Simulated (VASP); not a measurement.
VASP runs on MoP (space group P-6m2) share one base input (PBE GGA, plane waves, VASP's PBE PAW potentials (set 64)) and change the settings named in each case.

File KPOINTS:
```
K-points
0
Gamma
8 8 7
0 0 0
```

### POSCAR
```
MoP
1
    3.2347600000     0.0000000000     0.0000000000
   -1.6173800000     2.8013840000     0.0000000000
    0.0000000000     0.0000000000     3.1822800000
Mo P
1 1
Direct
  0.0000000000   0.0000000000   0.0000000000
  0.3333330000   0.6666670000   0.5000000000
```

### INCAR
```
LREAL=.FALSE.
EDIFF=1E-6   # SCF stop (eV)
PREC=Accurate
LASPH=.TRUE.
GGA=PE   # PBE
NELM=100   # most electronic steps
LWAVE=.FALSE.
LMAXMIX=4
ENCUT=300
ISIF=2   # forces and stress, cell fixed
ALGO=Normal
LCHARG=.FALSE.
SIGMA=0.1   # width (eV)
ISMEAR=-1   # Fermi-Dirac
SYSTEM=MoP
```

POTCAR, in this order: Mo_sv P (PBE.64 set). Program: vasp_std.

```json
[
 {"change": "base run", "E(σ→0) (eV/atom)": "-8.8326", "pressure (GPa)": "1.62", "−TS (eV)": "-0.0237"},
 {"change": "GGA = PS", "E(σ→0) (eV/atom)": "(withheld)", "pressure (GPa)": "(withheld)", "−TS (eV)": "(withheld)"},
 {"change": "GGA_COMPAT = .FALSE., LNONCOLLINEAR = .TRUE., LSORBIT = .TRUE., MAGMOM = 0.0 0.0 0.0 0.0 0.0 0.0, program vasp_ncl", "E(σ→0) (eV/atom)": "-8.8819", "pressure (GPa)": "1.65", "−TS (eV)": "-0.0237"},
 {"change": "KPOINTS 2×2×2 Γ-centred mesh", "E(σ→0) (eV/atom)": "(withheld)", "pressure (GPa)": "(withheld)", "−TS (eV)": "(withheld)"}
]
```

Task: Some entries are withheld; supply them.

Result: 
- GGA = PS, E(σ→0) (eV/atom): -9.5245
- GGA = PS, pressure (GPa): -4.47
- GGA = PS, −TS (eV): -0.0237
- KPOINTS 2×2×2 Γ-centred mesh, E(σ→0) (eV/atom): -8.3188
- KPOINTS 2×2×2 Γ-centred mesh, pressure (GPa): 11.76
- KPOINTS 2×2×2 Γ-centred mesh, −TS (eV): -0.0262

Energies of different potentials or functionals have different zeros.

The structure comes from a computed database's MoP entry (P-6m2); how it stands against other phases isn't given here. The cell was not relaxed at this level. The electron count is odd and the run is not spin-polarised, which forces a metal.
